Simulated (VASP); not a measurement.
OSZICAR of a VASP run on PbI₂ (space group P6_3mc):

OSZICAR:
```
       N       E                     dE             d eps       ncg     rms          rms(c)
DAV:   1     0.276989478677E+03    0.27699E+03   -0.20862E+04   924   0.126E+03
DAV:   2    -0.167235704402E+03   -0.44423E+03   -0.43743E+03   999   0.347E+02
DAV:   3    -0.224632598532E+03   -0.57397E+02   -0.56416E+02  1232   0.143E+02
DAV:   4    -0.227089489177E+03   -0.24569E+01   -0.24523E+01  1142   0.376E+01
DAV:   5    -0.227173633580E+03   -0.84144E-01   -0.84117E-01  1271   0.626E+00    0.506E+00
DAV:   6    -0.222743731672E+03    0.44299E+01   -0.32774E+00  1104   0.229E+01    0.483E+00
DAV:   7    -0.220115193091E+03    0.26285E+01   -0.37848E-01  1112   0.588E+00    0.273E+00
DAV:   8    -0.220800382826E+03   -0.68519E+00   -0.39695E-01  1000   0.438E+00    0.843E-01
DAV:   9    -0.217801285747E+03    0.29991E+01   -0.36587E-01   951   0.486E+00    0.469E-01
DAV:  10    -0.215453310960E+03    0.23480E+01   -0.72440E-01   924   0.497E+00    0.404E-01
DAV:  11    -0.215547305015E+03   -0.93994E-01   -0.37344E-02  1100   0.149E+00    0.495E-01
DAV:  12    -0.215666216555E+03   -0.11891E+00   -0.83173E-02   937   0.205E+00    0.380E-01
DAV:  13    -0.215665655160E+03    0.56140E-03   -0.34056E-03  1384   0.419E-01    0.343E-01
DAV:  14    -0.215691829493E+03   -0.26174E-01   -0.76249E-02   929   0.208E+00    0.352E-01
DAV:  15    -0.215214251965E+03    0.47758E+00   -0.34363E-01   926   0.322E+00    0.792E-01
DAV:  16    -0.215331903135E+03   -0.11765E+00   -0.94777E-02   926   0.216E+00    0.104E+00
DAV:  17    -0.215325412700E+03    0.64904E-02   -0.23610E-02   930   0.101E+00    0.104E+00
DAV:  18    -0.215366464179E+03   -0.41051E-01   -0.29301E-02   961   0.113E+00    0.139E+00
DAV:  19    -0.215303247988E+03    0.63216E-01   -0.40427E-02   950   0.137E+00    0.132E+00
DAV:  20    -0.215312764104E+03   -0.95161E-02   -0.26439E-03  1127   0.300E-01    0.126E+00
DAV:  21    -0.215330626546E+03   -0.17862E-01   -0.31154E-03   958   0.347E-01    0.130E+00
DAV:  22    -0.215351280436E+03   -0.20654E-01   -0.66293E-03   948   0.507E-01    0.130E+00
DAV:  23    -0.215352227301E+03   -0.94687E-03   -0.31859E-03  1102   0.314E-01    0.116E+00
DAV:  24    -0.215375917595E+03   -0.23690E-01   -0.20073E-02   943   0.904E-01    0.684E-01
DAV:  25    -0.215377995549E+03   -0.20780E-02   -0.53061E-03  1131   0.450E-01    0.406E-01
DAV:  26    -0.215376631818E+03    0.13637E-02   -0.96253E-04  1014   0.219E-01    0.329E-01
DAV:  27    -0.215377315033E+03   -0.68322E-03   -0.16116E-04  1080   0.107E-01    0.268E-01
DAV:  28    -0.215375964287E+03    0.13507E-02   -0.17509E-03   930   0.252E-01    0.955E-02
DAV:  29    -0.215374366465E+03    0.15978E-02   -0.15119E-03   974   0.295E-01    0.261E-01
DAV:  30    -0.215375704770E+03   -0.13383E-02   -0.59035E-04  1043   0.164E-01    0.208E-01
DAV:  31    -0.215376859375E+03   -0.11546E-02   -0.34128E-04   966   0.111E-01    0.129E-01
DAV:  32    -0.215377251869E+03   -0.39249E-03   -0.73418E-04  1081   0.174E-01    0.935E-02
DAV:  33    -0.215377788237E+03   -0.53637E-03   -0.21038E-04   998   0.817E-02    0.824E-02
DAV:  34    -0.215377951556E+03   -0.16332E-03   -0.11220E-04  1158   0.677E-02    0.911E-02
DAV:  35    -0.215378138641E+03   -0.18709E-03   -0.25775E-04  1006   0.941E-02    0.115E-01
DAV:  36    -0.215378220624E+03   -0.81982E-04   -0.99234E-05  1028   0.613E-02    0.119E-01
DAV:  37    -0.215378193399E+03    0.27225E-04   -0.16390E-05  1128   0.244E-02    0.113E-01
DAV:  38    -0.215378160002E+03    0.33397E-04   -0.31426E-05   970   0.336E-02    0.811E-02
DAV:  39    -0.215378191329E+03   -0.31327E-04   -0.44433E-05   982   0.437E-02    0.543E-02
DAV:  40    -0.215378163531E+03    0.27799E-04   -0.12165E-05   974   0.224E-02    0.453E-02
DAV:  41    -0.215378156144E+03    0.73867E-05   -0.10947E-05  1142   0.181E-02    0.290E-02
DAV:  42    -0.215378179497E+03   -0.23353E-04   -0.81125E-06   958   0.179E-02    0.204E-02
DAV:  43    -0.215378189485E+03   -0.99884E-05   -0.69583E-06  1033   0.179E-02    0.918E-03
DAV:  44    -0.215378192851E+03   -0.33653E-05   -0.60816E-06  1062   0.168E-02    0.479E-03
DAV:  45    -0.215378194340E+03   -0.14895E-05   -0.70025E-07   988   0.572E-03    0.418E-03
DAV:  46    -0.215378194761E+03   -0.42097E-06   -0.28307E-07   774   0.379E-03    0.316E-03
DAV:  47    -0.215378195753E+03   -0.99223E-06   -0.22139E-07   798   0.358E-03    0.153E-03
DAV:  48    -0.215378195259E+03    0.49396E-06   -0.39408E-08   565   0.161E-03    0.104E-03
DAV:  49    -0.215378195427E+03   -0.16715E-06   -0.58230E-08   647   0.168E-03    0.688E-04
DAV:  50    -0.215378195289E+03    0.13791E-06   -0.13137E-08   525   0.118E-03    0.231E-04
DAV:  51    -0.215378195221E+03    0.67410E-07   -0.90239E-09   525   0.689E-04
   1 F= -.21537820E+03 E0= -.21537820E+03  d E =0.000000E+00
       N       E                     dE             ncg
       N       E                     dE             ncg
       N       E                     dE             ncg
       N       E                     dE             ncg
```

Question: Which electronic solver shows in the log?

Answer: It is blocked Davidson (ALGO = Normal, or the opening steps of other solvers). The INCAR had ALGO = Normal.

Question: Can the final energy be trusted as converged?

Answer: The run converged. It stopped with EDIFF = 1E-7, NELM = 100 (r2SCAN meta-GGA, plane waves, VASP's PBE PAW potentials (set 64)).

The structure comes from a computed database's PbI2 entry (P6_3mc); how it stands against other phases isn't given here. It was relaxed first.
